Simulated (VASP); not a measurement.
F on the threefold-coordinated O site (the other O site of this phase is fourfold-coordinated) in a 96-atom supercell of HfO2 (space group P2_1/c). These are HSE06 screened hybrid, VASP's PBE PAW potentials (set 64) (plane waves; VASP 6.6.1) values and carry that method's errors. Run with PREC = Normal, LREAL = Auto, EDIFF = 1E-5, 400 eV cut-off, 1×1×1 Γ-centred mesh, Gaussian smearing of 0.050 eV, potentials Hf O F.

The supercell is sampled at Γ alone, which is coarse: total energies, pressure and levels can be off, energies of defects by several tenths of an eV. Unless said otherwise, spin-orbit coupling is left out, though it shifts the bands of the heavy elements here.

The cell is small, and no image-charge or alignment corrections are applied, so charged states are rough. Cells without a magnetic element ran without spin where the electron count is even or the host is a metal, so triplet states are missed. The geometries are those relaxed with PBE.

```csv
charge q,"E(defect, q) − E(host) (eV)"
+1,-2.167
0,5.403
```

In the host supercell the valence-band maximum lies at 2.192 eV and the gap is 5.50 eV.

### Question
With the elements' solids or diatomic molecules as reservoirs (μ(F) = -3.250 eV, μ(O) = -7.001 eV), what is the formation energy of the neutral defect?

### Answer
E_f = 5.403 − (-3.250) + (-7.001) = 1.65 eV.

### Question
Which of these charge states are stable as the Fermi level moves from the valence to the conduction band, and where are the transition levels above the valence-band maximum?

### Answer
With E_f(q) = E(q) − E(host) + q(E_VBM + E_F) + const, the lowest state runs +1 → 0, with ε(+1/0) = 5.38 eV. That is so close to the conduction band that, within the errors of this cell and mesh, it can't be told from a shallow donor level. Negative states are not part of this set.

Runs of the series that failed, ran out of time, didn't relax or are held back are left out.

The cell's shape comes from a PBE relaxation. The neutral defect ran spin-polarised with one unpaired electron, the +1 state and the host without spin.
